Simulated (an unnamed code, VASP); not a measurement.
# Cross-check of Os3C2 (graphene on Os) between VASP and the unnamed code

Aim: how closely do two programs agree when they are given the same cell, functional and k mesh? The structure shown is the end of the VASP relaxation below.

Calculated with the unnamed code; plane waves, with VASP 6.6.1 beside it; single point at PBE with D3(BJ).

## Step 1: Set-up

The cell holds 20 atoms: 12 Os and 8 C. Cell: a = 4.926 Å, b = 4.926 Å, c = 26.290 Å, α = 90.0°, β = 90.0°, γ = 120.0°. It derives from C. As first built, before any earlier steps moved the atoms: graphene on 4 layers of Os, the metal strained to the sheet. Vacuum lies along c.

## Step 2: VASP: relaxation, PBE with D3(BJ)

This run makes the geometry at which the two programs are then compared.

Lines of VASP's logs that name or quote its potential files are left out.

Contents of INCAR:

```
SYSTEM = Os3C2
PREC = Normal
ENCUT = 400
EDIFF = 1E-05
NELM = 120
ISMEAR = 1
SIGMA = 0.1
LREAL = Auto
ALGO = Fast
GGA = PE
IVDW = 12
NBANDS = 84
LASPH = .TRUE.
LORBIT = 11
LWAVE = .FALSE.
LCHARG = .FALSE.
KPAR = 4
IBRION = 2
NSW = 50
ISIF = 2
EDIFFG = -0.03
POTIM = 0.5
MAXMIX = 40
IDIPOL = 3
LDIPOL = .TRUE.
DIPOL = 0.5 0.5 0.517
```

Contents of POSCAR:

```
Os3C2
1.0
    4.9263516950      0.0000000000      0.0000000000
   -2.4631758470      4.2663457160      0.0000000000
    0.0000000000      0.0000000000     26.2904568410
Os C
12 8
Selective dynamics
Direct
    0.0000000000      0.0000000000      0.3042929250  F F F
    0.3333330000      0.6666670000      0.3042929250  F F F
    0.6666670000      0.3333330000      0.3042929250  F F F
    0.3333333330      0.3333333330      0.3840488210  F F F
    0.6666663330      0.0000003330      0.3840488210  F F F
    0.0000003330      0.6666663330      0.3840488210  F F F
    0.0000000000      0.0000000000      0.4644765430  T T T
    0.3333330000      0.6666670000      0.4644765430  T T T
    0.6666670000      0.3333330000      0.4644765430  T T T
    0.3333333330      0.3333333330      0.5421536700  T T T
    0.6666663330      0.0000003330      0.5421536700  T T T
    0.0000003330      0.6666663330      0.5421536700  T T T
    0.1666666670      0.3333333330      0.6562635170  T T T
    0.1666666670      0.8333333330      0.6562635170  T T T
    0.6666666670      0.3333333330      0.6562635170  T T T
    0.6666666670      0.8333333330      0.6562635170  T T T
    0.3333333330      0.1666666670      0.6562635170  T T T
    0.3333333330      0.6666666670      0.6562635170  T T T
    0.8333333330      0.1666666670      0.6562635170  T T T
    0.8333333330      0.6666666670      0.6562635170  T T T
```

Contents of KPOINTS:

```
Automatic mesh
0
Gamma
6 6 1
0 0 0
```

PAW data sets: Os and C (PBE family, release 64).

On the command line:

```console
$ mpirun -np 4 vasp_std
```

Numbers of over 12 decimals in the logs are rounded to 6 here.

The program printed:

```text
[banner, memory and clock lines left out]
running    4 mpi-ranks, on    1 nodes
 distrk:  each k-point on    1 cores,    4 groups
 distr:  one band on    1 cores,    1 groups

 POSCAR found type information on POSCAR OsC
 POSCAR found :  2 types and      20 ions
 LDA part: xc-table for (Slater+PW92), standard interpolation
 POSCAR, INCAR and KPOINTS ok, starting setup
 FFT: planning ... GRIDC
 FFT: planning ... GRID_SOFT
 FFT: planning ... GRID
 WAVECAR not read
 entering main loop
       N       E                     dE             d eps       ncg     rms          rms(c)
DAV:   1     0.844782539234E+03    0.84478E+03   -0.47986E+04  1176   0.107E+03
DAV:   2    -0.102717654748E+03   -0.94750E+03   -0.86366E+03  1424   0.373E+02
DAV:   3    -0.211285875148E+03   -0.10857E+03   -0.10365E+03  1496   0.111E+02
DAV:   4    -0.217082630167E+03   -0.57968E+01   -0.56043E+01  1632   0.248E+01
DAV:   5    -0.217323912916E+03   -0.24128E+00   -0.23835E+00  1800   0.443E+00    0.485E+01
RMM:   6    -0.337483378339E+03   -0.12016E+03   -0.99810E+01  1317   0.225E+01    0.677E+01
RMM:   7    -0.224544639933E+03    0.11294E+03   -0.50456E+01  1207   0.221E+01    0.379E+01
RMM:   8    -0.260002771404E+03   -0.35458E+02   -0.69349E+01  1320   0.204E+01    0.449E+01
RMM:   9    -0.204645075162E+03    0.55358E+02   -0.27705E+01  1233   0.160E+01    0.171E+01
RMM:  10    -0.201298381257E+03    0.33467E+01   -0.10935E+01  1217   0.107E+01    0.135E+01
RMM:  11    -0.200032711038E+03    0.12657E+01   -0.31379E+00  1272   0.611E+00    0.979E+00
RMM:  12    -0.199886046744E+03    0.14666E+00   -0.10782E+00  1359   0.218E+00    0.868E+00
RMM:  13    -0.200042453467E+03   -0.15641E+00   -0.66558E-01  1235   0.221E+00    0.699E+00
RMM:  14    -0.199824420718E+03    0.21803E+00   -0.24260E-01  1245   0.143E+00    0.434E+00
[...]
RMM:  27    -0.199407964924E+03   -0.99131E-04   -0.80603E-05  1042   0.231E-02    0.258E-02
RMM:  28    -0.199408077719E+03   -0.11280E-03   -0.10689E-04  1066   0.210E-02    0.238E-02
RMM:  29    -0.199408180829E+03   -0.10311E-03   -0.22601E-05   774   0.135E-02    0.258E-02
RMM:  30    -0.199408273099E+03   -0.92270E-04   -0.34717E-05   823   0.118E-02    0.131E-02
RMM:  31    -0.199408296826E+03   -0.23727E-04   -0.61148E-06   722   0.721E-03    0.628E-03
RMM:  32    -0.199408313009E+03   -0.16182E-04   -0.28874E-06   644   0.487E-03    0.474E-03
RMM:  33    -0.199408327626E+03   -0.14617E-04   -0.17336E-06   562   0.383E-03    0.491E-03
RMM:  34    -0.199408333805E+03   -0.61795E-05   -0.15418E-06   550   0.340E-03
   1 F= -.20630809E+03 E0= -.20631291E+03  d E =-.206308E+03
[... from here on, the cycles between the ionic steps are left out ...]
   2 F= -.20631658E+03 E0= -.20632107E+03  d E =-.849723E-02
  26 F= -.20641655E+03 E0= -.20642109E+03  d E =-.383706E-02
  27 F= -.20641667E+03 E0= -.20642122E+03  d E =-.394937E-02
  28 F= -.20641800E+03 E0= -.20642253E+03  d E =-.133348E-02
  29 F= -.20641912E+03 E0= -.20642363E+03  d E =-.245755E-02
  30 F= -.20641912E+03 E0= -.20642365E+03  d E =-.245802E-02
  31 F= -.20641938E+03 E0= -.20642392E+03  d E =-.250656E-03
  32 F= -.20641984E+03 E0= -.20642441E+03  d E =-.712118E-03
  33 F= -.20641963E+03 E0= -.20642427E+03  d E =-.504840E-03
  34 F= -.20641993E+03 E0= -.20642453E+03  d E =-.805142E-03
  35 F= -.20642011E+03 E0= -.20642471E+03  d E =-.180698E-03
  36 F= -.20642018E+03 E0= -.20642478E+03  d E =-.250108E-03
  37 F= -.20642031E+03 E0= -.20642490E+03  d E =-.133229E-03
 ZBRENT: can't locate minimum, use default step
 trial-energy change:   -0.000133  1 .order   -0.000132   -0.000139   -0.000126
 step:   1.0943(harm=  2.8632)  dis= 0.00374  next Energy=  -206.420907 (dE=-0.727E-03)
 bond charge predicted
       N       E                     dE             d eps       ncg     rms          rms(c)
DAV:   1    -0.199616152555E+03   -0.11226E-02   -0.11393E-01  1176   0.103E+00    0.486E-02
RMM:   2    -0.199616142452E+03    0.10103E-04   -0.11902E-03  1191   0.133E-01    0.263E-02
RMM:   3    -0.199616156446E+03   -0.13994E-04   -0.25172E-04  1273   0.471E-02    0.214E-02
RMM:   4    -0.199616167753E+03   -0.11307E-04   -0.29918E-05   793   0.181E-02    0.218E-02
RMM:   5    -0.199616167116E+03    0.63793E-06   -0.77297E-06   712   0.997E-03
  38 F= -.20642058E+03 E0= -.20642511E+03  d E =-.396799E-03
 curvature:  -1.66 expect dE=-0.454E-03 dE for cont linesearch -0.847E-04
 trial: gam= 0.02944 g(F)=  0.273E-03 g(S)=  0.000E+00 ort = 0.237E-03 (trialstep = 0.438E+00)
 search vector abs. value=  0.288E-03
 reached required accuracy - stopping structural energy minimisation
```

Parts of OUTCAR (step 2):

```text
ion  position               nearest neighbor table
   1  0.000  0.000  0.304-   4 2.66   6 2.66   5 2.66   3 2.84   2 2.84   2 2.84   3 2.84   3 2.84
                             2 2.84
   2  0.333  0.667  0.304-   6 2.66   5 2.66   4 2.66   1 2.84   3 2.84   3 2.84   1 2.84   1 2.84
                             3 2.84
   3  0.667  0.333  0.304-   5 2.66   6 2.66   4 2.66   1 2.84   2 2.84   2 2.84   1 2.84   1 2.84
                             2 2.84
   4  0.333  0.333  0.384-   1 2.66   2 2.66   3 2.66   7 2.68   8 2.68   9 2.68   6 2.84   5 2.84
                             6 2.84   5 2.84   5 2.84   6 2.84
   5  0.667  0.000  0.384-   3 2.66   2 2.66   1 2.66   9 2.68   8 2.68   7 2.68   4 2.84   6 2.84
                             6 2.84   4 2.84   4 2.84   6 2.84
   6  0.000  0.667  0.384-   2 2.66   3 2.66   1 2.66   8 2.68   9 2.68   7 2.68   4 2.84   5 2.84
                             5 2.84   4 2.84   4 2.84   5 2.84
   7  0.000  0.000  0.464-  10 2.62  12 2.62  11 2.62   4 2.68   6 2.68   5 2.68   9 2.84   8 2.84
                             8 2.84   9 2.84   9 2.84   8 2.84
   8  0.333  0.667  0.464-  12 2.62  11 2.62  10 2.62   6 2.68   5 2.68   4 2.68   7 2.84   9 2.84
                             9 2.84   7 2.84   7 2.84   9 2.84
   9  0.667  0.333  0.464-  11 2.62  12 2.62  10 2.62   5 2.68   6 2.68   4 2.68   7 2.84   8 2.84
                             8 2.84   7 2.84   7 2.84   8 2.84
  10  0.333  0.333  0.542-   7 2.62   8 2.62   9 2.62  11 2.84  12 2.84  12 2.84  11 2.84  11 2.84
                            12 2.84
  11  0.667  0.000  0.542-   9 2.62   8 2.62   7 2.62  10 2.84  12 2.84  12 2.84  10 2.84  10 2.84
                            12 2.84
  12  0.000  0.667  0.542-   8 2.62   9 2.62   7 2.62  10 2.84  11 2.84  11 2.84  10 2.84  10 2.84
                            11 2.84
  13  0.167  0.333  0.656-  17 1.42  18 1.42  19 1.42
  14  0.167  0.833  0.656-  18 1.42  17 1.42  20 1.42
  15  0.667  0.333  0.656-  19 1.42  20 1.42  17 1.42
  16  0.667  0.833  0.656-  20 1.42  19 1.42  18 1.42
  17  0.333  0.167  0.656-  13 1.42  14 1.42  15 1.42
  18  0.333  0.667  0.656-  14 1.42  13 1.42  16 1.42
  19  0.833  0.167  0.656-  15 1.42  16 1.42  13 1.42
  20  0.833  0.667  0.656-  16 1.42  15 1.42  14 1.42

  LATTYP: Found a hexagonal cell.
 ALAT       =     4.9263516950
 C/A-ratio  =     5.3366991374

 Subroutine GETGRP returns: Found  6 space group operations
 (whereof  6 operations were pure point group operations)

The static configuration has the point symmetry C_3v.

 Found      7 irreducible k-points:

   k-points           NKPTS =      7   k-points in BZ     NKDIM =      7   number of bands    NBANDS=     84

   dimension x,y,z NGX =    24 NGY =   24 NGZ =  140
   dimension x,y,z NGXF=    48 NGYF=   48 NGZF=  280

   ENCUT  =  400.0 eV  29.40 Ry    5.42 a.u.   8.03  8.03 42.87*2*pi/ulx,y,z

   NELECT =     128.0000    total number of electrons

 k-points in reciprocal lattice and weights: Automatic mesh
   0.00000000  0.00000000  0.00000000       0.028
   0.16666667 -0.00000000  0.00000000       0.167
   0.33333333 -0.00000000  0.00000000       0.167
   0.50000000 -0.00000000  0.00000000       0.083
   0.16666667  0.16666667  0.00000000       0.167
   0.33333333  0.16666667  0.00000000       0.333
   0.33333333  0.33333333  0.00000000       0.056

 Edisp (eV)   -6.80529

 dipolmoment           0.000000      0.000000     -0.105080 electrons x Angstroem

 average (electrostatic) potential at core
       1 -51.6511       2 -51.6527       3 -51.6527       4 -52.1322       5 -52.1323
       6 -52.1323       7 -52.1646       8 -52.1556       9 -52.1556      10 -51.6363
      11 -51.6363      12 -51.6363      13 -54.6844      14 -54.6844      15 -54.6487
      16 -54.6844      17 -54.6844      18 -54.6487      19 -54.6844      20 -54.6844

 E-fermi :   0.7913

 k-point     1 :       0.0000    0.0000    0.0000
  band No.  band energies     occupation
    ...
     60      -0.2455      2.00000
     61      -0.2455      2.00000
     62       0.3584      2.00000
     63       0.3584      2.00000
     64       0.5794      2.01069
     65       1.0306     -0.00368
     66       1.0306     -0.00368
     67       1.4797     -0.00000
     68       1.4797     -0.00000
     69       1.5752     -0.00000
    ...

 k-point     2 :       0.1667   -0.0000    0.0000
  band No.  band energies     occupation
    ...
     61      -0.2672      2.00000
     62       0.2281      2.00000
     63       0.2996      2.00000
     64       0.3903      2.00000
     65       0.5626      2.00569
     66       0.9990     -0.01234
     67       1.3369     -0.00000
     68       1.3459     -0.00000
     69       1.4739     -0.00000
     70       1.5954     -0.00000
    ...

 k-point     3 :       0.3333   -0.0000    0.0000
  band No.  band energies     occupation
    ...
     61       0.1812      2.00000
     62       0.2756      2.00000
     63       0.4585      2.00003
     64       0.5621      2.00557
     65       0.7371      1.78398
     66       0.9255     -0.06731
     67       1.0750     -0.00045
     68       1.1032     -0.00009
     69       1.6571     -0.00000
     70       1.8708     -0.00000
    ...

 Edisp (eV)   -6.80441

  Total     -40.23616   -40.23616    -4.72905    -0.00000     0.00000    -0.00000
  in kB    -116.66686  -116.66686   -13.71213    -0.00000     0.00000    -0.00000
  external pressure =      -82.35 kB  Pullay stress =        0.00 kB

  energy-cutoff  :      400.00
  volume of cell :      552.56
      direct lattice vectors                 reciprocal lattice vectors
     4.926351695  0.000000000  0.000000000     0.202989973  0.117196316  0.000000000
    -2.463175847  4.266345716  0.000000000     0.000000000  0.234392632  0.000000000
     0.000000000  0.000000000 26.290456841     0.000000000  0.000000000  0.038036616

 POSITION                                       TOTAL-FORCE (eV/Angst)
 -----------------------------------------------------------------------------------
      0.00000      0.00000      8.00000        -0.000000     -0.000000      0.745895
     -0.00000      2.84423      8.00000         0.000000     -0.000000      0.748399
      2.46318      1.42211      8.00000        -0.000000     -0.000000      0.748399
      0.82106      1.42212     10.09682         0.010176      0.017625     -0.794385
      3.28423      0.00000     10.09682        -0.020352     -0.000000     -0.794385
     -1.64211      2.84423     10.09682         0.010176     -0.017625     -0.794385
     -0.00000      0.00000     12.20136         0.000000     -0.000000     -0.024851
     -0.00000      2.84423     12.21097         0.000000     -0.000000     -0.001318
      2.46318      1.42211     12.21097        -0.000000     -0.000000     -0.001318
      0.81504      1.41169     14.24755         0.010365      0.017952      0.006716
      3.29627      0.00000     14.24755        -0.020729     -0.000000      0.006716
     -1.64813      2.85465     14.24755         0.010365     -0.017952      0.006716
      0.00052      1.42304     17.48814        -0.009249      0.005890      0.015930
     -1.23105      3.55438     17.48814         0.009726      0.005065      0.015930
      2.46318      1.42212     17.49903         0.000000     -0.000000      0.026113
      1.23053      3.55528     17.48814        -0.000476     -0.010955      0.015930
      1.23213      0.71197     17.48814         0.009726     -0.005065      0.015930
     -0.00000      2.84423     17.49903        -0.000000     -0.000000      0.026113
      3.69371      0.71107     17.48814        -0.000476      0.010955      0.015930
      2.46370      2.84331     17.48814        -0.009249     -0.005890      0.015930
 -----------------------------------------------------------------------------------
    total drift:                               -0.000014     -0.000024      0.005430

  FREE ENERGIE OF THE ION-ELECTRON SYSTEM (eV)
  ---------------------------------------------------
  free  energy   TOTEN  =      -206.4205765495 eV

  energy  without entropy=     -206.4341890798  energy(sigma->0) =     -206.42511406

 reached required accuracy - stopping structural energy minimisation

 vacuum level on the upper side and lower side of the slab         4.866         5.773

 total charge
# of ion       s       p       d       tot
------------------------------------------
    1        0.616   0.523   5.857   6.997
    2        0.616   0.523   5.857   6.996
    3        0.616   0.523   5.857   6.996
    4        0.634   0.718   5.946   7.298
    5        0.634   0.718   5.946   7.298
    6        0.634   0.718   5.946   7.298
    7        0.644   0.740   5.968   7.352
    8        0.642   0.736   5.966   7.344
    9        0.642   0.736   5.966   7.344
   10        0.628   0.539   5.908   7.075
   11        0.628   0.539   5.908   7.075
   12        0.628   0.539   5.908   7.075
   13        0.868   1.790   0.000   2.658
   14        0.868   1.790   0.000   2.658
   15        0.868   1.794   0.000   2.662
   16        0.868   1.790   0.000   2.658
   17        0.868   1.790   0.000   2.658
   18        0.868   1.794   0.000   2.662
   19        0.868   1.790   0.000   2.658
   20        0.868   1.790   0.000   2.658
--------------------------------------------------
tot         14.501  21.881  71.033 107.415

[... 3 further parts left out ...]
```

CONTCAR:

```
Os3C2
   1.00000000000000
     4.9263516950000001    0.0000000000000000    0.0000000000000000
    -2.4631758470000000    4.2663457160000000    0.0000000000000000
     0.0000000000000000    0.0000000000000000   26.2904568410000010
  Os              C
    12     8
Selective dynamics
Direct
     0.0000000000000000    0.0000000000000000    0.3042929249999986   F   F   F
     0.3333330000000032    0.6666669999999968    0.3042929249999986   F   F   F
     0.6666669999999968    0.3333330000000032    0.3042929249999986   F   F   F
     0.3333333329999988    0.3333333329999988    0.3840488210000004   F   F   F
     0.6666663330000020    0.0000003330000027    0.3840488210000004   F   F   F
     0.0000003330000027    0.6666663330000020    0.3840488210000004   F   F   F
     0.0000000000000000    0.0000000000000000    0.4640985063030724   T   T   T
     0.3333330000000032    0.6666669999999968    0.4644639143525977   T   T   T
     0.6666669999999968    0.3333330000000032    0.4644639143525977   T   T   T
     0.3308907537938576    0.3308907537938575    0.5419284670252864   T   T   T
     0.6691089122061430    0.0000003330000027    0.5419284670252864   T   T   T
     0.0000003330000027    0.6691089122061430    0.5419284670252864   T   T   T
     0.1668802782908467    0.3335492844719545    0.6651897167803987   T   T   T
     0.1666690071811113    0.8331197217091533    0.6651897167803987   T   T   T
     0.6666666670000012    0.3333333329999988    0.6656040446300511   T   T   T
     0.6664507155280452    0.8333309928188886    0.6651897167803987   T   T   T
     0.3335492844719545    0.1668802782908467    0.6651897167803987   T   T   T
     0.3333333329999988    0.6666666670000012    0.6656040446300511   T   T   T
     0.8331197217091533    0.1666690071811113    0.6651897167803987   T   T   T
     0.8333309928188886    0.6664507155280452    0.6651897167803987   T   T   T
```

Dispersion corrections of this kind ignore metallic screening and tend to overbind metals. The run keeps the 6 symmetry operations of its start, so it cannot find a distortion of lower symmetry.

[end of part 1 of 2]

[Lines on the potential files, build, host, timing and source positions are cut from VASP's logs without a mark.]

[Logs are printed without paths, hosts, clocks, repeated set-up lines and the standing remarks that a program may print on its own settings, such as how far it seeks lower states.]

[Hosts, paths, dates, database ids (printed as entryN), source tags and the programs' standing remarks are cut or masked in the printed files.]
